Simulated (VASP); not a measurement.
A convergence study with VASP on Pb (fcc): one setting is varied, all else stays as given below, so the limit is that of these other settings. Each run relaxes cell and ions; the cell shown is the tightest run's result. The basis is that of the starting cell, so low cut-offs carry a Pulay error.

```
CELL_PARAMETERS angstrom
      0.00000     2.51682     2.51682
      2.51682     0.00000     2.51682
      2.51682     2.51682     0.00000
ATOMIC_POSITIONS crystal
  Pb 0.00000 0.00000 0.00000
```

All values below come from PBE GGA, VASP's PBE PAW potentials (set 64) (plane waves; VASP). The tightest run used: 700 eV cut-off, 10×10×10 Γ-centred mesh, first-order Methfessel-Paxton smearing of 0.10 eV, potentials Pb_d.

The reference is ENCUT = 700, which took about 30 core-seconds. Differences are given as magnitudes; all the lower cut-offs give a smaller volume than the reference. The timings are rough (shared machines, no repeats); factors under 2 mean little.

Q: Of the settings ENCUT = 200; ENCUT = 250; ENCUT = 300; ENCUT = 350; ENCUT = 400; ENCUT = 450; ENCUT = 500; ENCUT = 550; ENCUT = 600; ENCUT = 650; ENCUT = 700, which is the lowest that keeps the difference from the reference in relaxed volume (Å³/atom) within 0.1 from there on, and what does it cost?

A: ENCUT = 450; its cost over the reference is about 1/3.
```
setting      difference in relaxed volume (Å³/atom)  cost over the reference
-----------  --------------------------------------  -----------------------
ENCUT = 200                                   4.733     within a factor of 2
ENCUT = 250                                   0.398                about 1/4
ENCUT = 300                                   0.466                about 1/3
ENCUT = 350                                   0.519     within a factor of 2
ENCUT = 400                                   0.145                about 1/3
ENCUT = 450                                   0.002                about 1/3
ENCUT = 500                                   0.044     within a factor of 2
ENCUT = 550                                   0.062     within a factor of 2
ENCUT = 600                                   0.029     within a factor of 2
ENCUT = 650                                   0.001     within a factor of 2
ENCUT = 700                                   0.000                reference
```

Left out are rungs that failed or repeat a setting and relaxations that didn't move; long series are thinned to 24 rows.

The compound is Pb in the fcc structure.
